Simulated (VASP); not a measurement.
Level of theory: rev-vdW-DF2, VASP's PBE PAW potentials (set 64) (plane waves; VASP 6.6.1).

The input files of a VASP run:

File KPOINTS:
```
Automatic mesh
0
Gamma
7 7 7
0 0 0
```

### POSCAR
```
Ag2O
1
    4.7575893566     0.0000000000     0.0000000000
    0.0000000000     4.7575893566     0.0000000000
    0.0000000000     0.0000000000     4.7575893566
Ag O
4 2
Direct
  0.7500000000   0.2500000000   0.7500000000
  0.2500000000   0.7500000000   0.7500000000
  0.7500000000   0.7500000000   0.2500000000
  0.2500000000   0.2500000000   0.2500000000
  0.0000000000   0.0000000000   0.0000000000
  0.5000000000   0.5000000000   0.5000000000
```

### INCAR
```
GGA=MK
LWAVE=.False.
LREAL=.False.   # projection in real space or not
PARAM2=0.7114
LUSE_VDW=.True.
ALGO=Normal   # blocked Davidson
ISIF=2
LMAXMIX=4   # l cut-off of mixed one-centre charges
LASPH=.True.
SYSTEM=Ag2O
NELM=100   # most electronic steps
PREC=Accurate
LORBIT=11   # lm-projected
NEDOS=601
ZAB_VDW=-1.8867
LCHARG=.True.
LEFG=.True.
EDIFF=1E-7
PARAM1=0.1234568
AGGAC=0.0
ISMEAR=-5
ENCUT=520
```

POTCAR, in this order: Ag O (PBE.64 set). Program: vasp_std.

Output

File OSZICAR:
```
       N       E                     dE             d eps       ncg     rms          rms(c)
DAV:   1     0.402942318546E+03    0.40294E+03   -0.29002E+04  1320   0.164E+03
DAV:   2     0.127790274955E+02   -0.39016E+03   -0.37904E+03  1433   0.361E+02
DAV:   3    -0.118017883983E+02   -0.24581E+02   -0.24288E+02  1503   0.862E+01
DAV:   4    -0.121514209241E+02   -0.34963E+00   -0.34909E+00  1432   0.113E+01
DAV:   5    -0.121550200590E+02   -0.35991E-02   -0.35975E-02  1560   0.111E+00    0.207E+01
DAV:   6    -0.831814299313E+01    0.38369E+01   -0.25967E+01  1637   0.376E+01    0.121E+01
DAV:   7    -0.799517245091E+01    0.32297E+00   -0.24853E+00  1467   0.129E+01    0.873E+00
DAV:   8    -0.809487482466E+01   -0.99702E-01   -0.15348E+00  1422   0.673E+00    0.400E+00
DAV:   9    -0.797248729515E+01    0.12239E+00   -0.39425E-01  1650   0.392E+00    0.790E-01
DAV:  10    -0.797227560330E+01    0.21169E-03   -0.30107E-02  1350   0.104E+00    0.236E-01
DAV:  11    -0.797225778050E+01    0.17823E-04   -0.70242E-04  1594   0.156E-01    0.161E-01
DAV:  12    -0.797225795972E+01   -0.17922E-06   -0.17404E-04  1361   0.994E-02    0.409E-02
DAV:  13    -0.797223246075E+01    0.25499E-04   -0.12227E-04  1913   0.829E-02    0.117E-02
DAV:  14    -0.797223345110E+01   -0.99035E-06   -0.11267E-05  1354   0.219E-02    0.968E-03
DAV:  15    -0.797223313404E+01    0.31706E-06   -0.22620E-06  1382   0.859E-03    0.106E-03
DAV:  16    -0.797223305664E+01    0.77401E-07   -0.11528E-07   755   0.310E-03
   1 F= -.79722331E+01 E0= -.79722331E+01  d E =0.000000E+00
```

### OUTCAR
```
------------------------ aborting loop because EDIFF is reached ----------------------------------------
  FORCE on cell =-STRESS in cart. coord.  units (eV):
  Direction    XX          YY          ZZ          XY          YZ          ZX
  --------------------------------------------------------------------------------------
  Total       -0.0038430     -0.0038430     -0.0038430     -0.0000000     -0.0000000     -0.0000000
  in kB       -0.0571766     -0.0571766     -0.0571766     -0.0000000     -0.0000000     -0.0000000
  external PRESSURE =      -0.0571766 kB  Pullay stress =       0.0000000 kB
  volume of cell :      107.69
      direct lattice vectors                 reciprocal lattice vectors
     4.757589357  0.000000000  0.000000000     0.210190482  0.000000000  0.000000000
     0.000000000  4.757589357  0.000000000     0.000000000  0.210190482  0.000000000
     0.000000000  0.000000000  4.757589357     0.000000000  0.000000000  0.210190482
  FREE ENERGIE OF THE ION-ELECTRON SYSTEM (eV)
  ---------------------------------------------------
  free  energy   TOTEN  =        -7.9722330566 eV

  energy  without entropy=       -7.9722330566  energy(sigma->0) =       -7.97223306

 total charge

# of ion       s       p       d       tot
------------------------------------------
    1        0.390   0.237   9.184   9.811
    2        0.390   0.237   9.184   9.811
    3        0.390   0.237   9.184   9.811
    4        0.390   0.237   9.184   9.811
    5        1.541   3.397   0.000   4.938
    6        1.541   3.397   0.000   4.938
--------------------------------------------------
tot          4.641   7.740  36.737  49.118

 Electric field gradients after diagonalization (V/A^2)
 (convention: |V_zz| > |V_xx| > |V_yy|)
----------------------------------------------------------------------
 ion       V_xx      V_yy      V_zz     asymmetry (V_yy - V_xx)/ V_zz
----------------------------------------------------------------------
   1      86.223    86.223  -172.447       0.000
   2      86.223    86.223  -172.447       0.000
   3      86.223    86.223  -172.447       0.000
   4      86.223    86.223  -172.447       0.000
   5       0.000     0.000    -0.000       0.099
   6      -0.000     0.000     0.000       0.992
```
(Selected blocks of OUTCAR.)

The compound is Ag2O in the cuprite structure. It was relaxed first.
